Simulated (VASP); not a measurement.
# LaN (P-6m2) in VASP: settings compared, part 2 of 3

VASP 6.6.1. The steps go on from the part before.

## 3. Single point, PBE (18.25 Å³/atom)

This run uses another cell than the first one, of 18.25 Å³/atom.

File INCAR:

```
SYSTEM = LaN
PREC     = Accurate       ! precision mode
ENCUT    = 600            ! plane-wave cutoff, eV
EDIFF    = 1E-6           ! SCF threshold, eV
ISMEAR   = 0              ! smearing method
SIGMA    = 0.05           ! smearing width, eV
LREAL    = .FALSE.        ! projectors in reciprocal space
LASPH    = .TRUE.         ! aspherical terms in the spheres
NELM     = 200            ! most SCF steps
ALGO     = Normal         ! electronic algorithm
ISIF     = 2              ! what is computed and relaxed
LWAVE    = .FALSE.        ! write WAVECAR
LCHARG   = .FALSE.        ! write CHGCAR
GGA      = PE             ! functional
NBANDS   = 15             ! bands
GGA_COMPAT= .FALSE.      
LMAXMIX  = 6              ! l up to which the mixer works
```

File KPOINTS:

```
regular mesh
0
G
  12 12 10
  0 0 0
```

File POSCAR:

```
LaN
1.0
    3.5924953259      0.0000000000      0.0000000000
   -1.7962476629      3.1111922152      0.0000000000
    0.0000000000      0.0000000000      3.2657558383
La N
1 1
Direct
    0.0000000000      0.0000000000      0.0000000000
    0.6666666667      0.3333333333      0.5000000000
```

Potentials or basis: VASP PAW PBE potentials, release 64 (La, N).

Run with:

```console
cat potpaw_PBE.64/La/POTCAR potpaw_PBE.64/N/POTCAR > POTCAR
mpirun -np 1 vasp_std > vasp.out
```

OUTCAR:

```text
SYSTEM = LaN
   PREC = Accurate
   ENCUT = 600
   EDIFF = 1E-6
   ISMEAR = 0
   LREAL = .FALSE.
   LASPH = .TRUE.
   NELM = 200
   ISIF = 2
   GGA = PE

 ion  position               nearest neighbor table
   1  0.000  0.000  0.000-   2 2.64   2 2.64   2 2.64   2 2.64   2 2.64   2 2.64
   2  0.667  0.333  0.500-   1 2.64   1 2.64   1 2.64   1 2.64   1 2.64   1 2.64

  LATTYP: Found a hexagonal cell.
 ALAT       =     3.5924953259
 C/A-ratio  =     0.9090494328

  Lattice vectors:

 A1 = (   3.5924953259,   0.0000000000,   0.0000000000)
 A2 = (  -1.7962476629,   3.1111922152,   0.0000000000)
 A3 = (   0.0000000000,   0.0000000000,   3.2657558383)

Analysis of symmetry for initial positions (statically):
=====================================================================
 Subroutine PRICEL returns:
 Original cell was already a primitive cell.

 Routine SETGRP: Setting up the symmetry group for a
 hexagonal supercell.

 Subroutine GETGRP returns: Found 12 space group operations
 (whereof 12 operations were pure point group operations)
 out of a pool of 24 trial point group operations.

The static configuration has the point symmetry D_3h.

Analysis of symmetry for dynamics (positions and initial velocities):
=====================================================================
 Subroutine PRICEL returns:
 Original cell was already a primitive cell.

 Routine SETGRP: Setting up the symmetry group for a
 hexagonal supercell.

 Subroutine GETGRP returns: Found 12 space group operations
 (whereof 12 operations were pure point group operations)
 out of a pool of 24 trial point group operations.

The dynamic configuration has the point symmetry D_3h.

 Subroutine INISYM returns: Found 12 space group operations
 (whereof 12 operations are pure point group operations),
 and found     1 'primitive' translations

----------------------------------------------------------------------------------------

                                     Primitive cell

  volume of cell :      36.5012
[... 119 lines left out ...]
   LRPA    =     F    only Hartree local field effects (RPA)
 non-spin polarized calculation
 Gauss-broadening in eV      SIGMA  =   0.05
  energy-cutoff  :      600.00
  volume of cell :       36.50
 maximum number of plane-waves:      1233
 NGX is ok and might be reduce to    30
   NGX = 15   NGY = 15   NGZ = 13

 number of electron      16.0000000 magnetization

 Free energy of the ion-electron system (eV)
  ---------------------------------------------------
  ext. energy  EPLUGINS =         0.00000000
  ---------------------------------------------------
  free energy    TOTEN  =       -15.32878662 eV

  energy without entropy =      -15.32852736  energy(sigma->0) =      -15.32865699

 E-fermi :   8.5790     XC(G=0): -10.7008

 val. band max:        8.5447131071   @ k =   0.3333   0.2500   0.5000
 cond. band min:       8.5794580578   @ k =   0.3333   0.3333   0.4000
 fundamental gap:      0.0347449508
 Fermi energy:         8.5790182169

 k-point     1 :       0.0000    0.0000    0.0000
  band No.  band energies     occupation
      1     -23.3780      2.00000
      2      -6.3584      2.00000
      3      -6.3584      2.00000
      4      -6.0590      2.00000
      5      -3.7060      2.00000
      6       7.0075      2.00000
      7       7.0075      2.00000
      8       8.3449      2.00000
      9       8.6100      0.38090
     10      10.3725      0.00000
     11      11.6656      0.00000
     12      11.6656      0.00000
     13      11.9665      0.00000
     14      11.9665      0.00000
[... 401 lines left out ...]
      2      -8.0605      2.00000
      3      -6.6413      2.00000
      4      -6.1473      2.00000
      5      -2.5307      2.00000
      6       6.0201      2.00000
      7       7.5198      2.00000
      8       7.7545      2.00000
      9       9.5111      0.00000
     10      11.1089      0.00000
     11      11.5513      0.00000
     12      11.8298      0.00000
     13      12.0092      0.00000
     14      12.0995      0.00000
     15      12.3832      0.00000

 [... further k-points ...]

------------------------ aborting loop because EDIFF is reached ----------------------------------------

  FORCE on cell =-STRESS in cart. coord.  units (eV):
  Direction    XX          YY          ZZ          XY          YZ          ZX
  --------------------------------------------------------------------------------------
  -------------------------------------------------------------------------------------
  Total       -0.5213913     -0.5213913     -0.5307567     -0.0000000     -0.0000000      0.0000000
  in kB      -22.8858787    -22.8858787    -23.2969607     -0.0000000     -0.0000000      0.0000000
  external PRESSURE =     -23.0229060 kB  Pullay stress =       0.0000000 kB

 VOLUME and BASIS-vectors are now :
 -----------------------------------------------------------------------------
  energy-cutoff  :      600.00
  volume of cell :       36.50
      direct lattice vectors                 reciprocal lattice vectors
     3.592495326  0.000000000  0.000000000     0.278358052  0.160710096  0.000000000
    -1.796247663  3.111192215  0.000000000     0.000000000  0.321420192  0.000000000
     0.000000000  0.000000000  3.265755838     0.000000000  0.000000000  0.306207827

 POSITION                                       TOTAL-FORCE (eV/Angst)
 -----------------------------------------------------------------------------------
      0.00000      0.00000      0.00000         0.000000      0.000000      0.000000
      1.79625      1.03706      1.63288        -0.000000     -0.000000      0.000000
 -----------------------------------------------------------------------------------
    total drift:                               -0.000000      0.000000      0.000000

  FREE ENERGIE OF THE ION-ELECTRON SYSTEM (eV)
  ---------------------------------------------------
  free  energy   TOTEN  =       -15.3287866224 eV

  energy  without entropy=      -15.3285273628  energy(sigma->0) =      -15.32865699
```

OSZICAR:

```text
N       E                     dE             d eps       ncg     rms          rms(c)
DAV:   1     0.134731815110E+03    0.13473E+03   -0.66762E+03  3644   0.180E+03
DAV:   2     0.187038838711E+01   -0.13286E+03   -0.11546E+03  4119   0.239E+02
DAV:   3    -0.171106381551E+02   -0.18981E+02   -0.17995E+02  4958   0.116E+02
DAV:   4    -0.178166651422E+02   -0.70603E+00   -0.70135E+00  5650   0.205E+01
DAV:   5    -0.178538714351E+02   -0.37206E-01   -0.37196E-01  5007   0.432E+00    0.908E+00
DAV:   6    -0.157217157016E+02    0.21322E+01   -0.25216E+01  6413   0.280E+01    0.579E+00
DAV:   7    -0.153418873548E+02    0.37983E+00   -0.27431E+00  6560   0.150E+01    0.218E+00
DAV:   8    -0.153242092204E+02    0.17678E-01   -0.16369E-01  4832   0.361E+00    0.442E-01
DAV:   9    -0.153281258797E+02   -0.39167E-02   -0.16257E-02  6048   0.109E+00    0.291E-01
DAV:  10    -0.153292668464E+02   -0.11410E-02   -0.75131E-03  5172   0.576E-01    0.148E-01
DAV:  11    -0.153287848540E+02    0.48199E-03   -0.42183E-03  6162   0.378E-01    0.330E-02
DAV:  12    -0.153287855477E+02   -0.69363E-06   -0.13136E-04  4488   0.936E-02    0.107E-02
DAV:  13    -0.153287873084E+02   -0.17607E-05   -0.32255E-05  6480   0.397E-02    0.458E-03
DAV:  14    -0.153287866224E+02    0.68599E-06   -0.26674E-06  4929   0.155E-02
   1 F= -.15328787E+02 E0= -.15328657E+02  d E =-.259260E-03
```

stdout:

```text
POSCAR found type information on POSCAR LaN
 POSCAR found :  2 types and       2 ions
 scaLAPACK will be used
 LDA part: xc-table for (Slater+PW92), standard interpolation
 POSCAR, INCAR and KPOINTS ok, starting setup
 FFT: planning ... GRIDC
 FFT: planning ... GRID_SOFT
 FFT: planning ... GRID
 WAVECAR not read
 entering main loop
```

Wall time 2.3 min (1 thread of Intel Xeon 8481C, shared host); peak memory 0.25 GiB.

What came out:

- Free energy: -15.3288 eV
- Pressure: -2.3 GPa
- Band gap on the k mesh: zero (bands 8 and 9 overlap by 0.23 eV)

Caveat: semilocal functionals underestimate gaps, and a narrow one can read as zero; spin-orbit coupling is left out, which moves the levels of the heavy elements.

[end of part 2 of 3]

The gap in the log of VASP goes by the Fermi energy; the results here count the filled bands.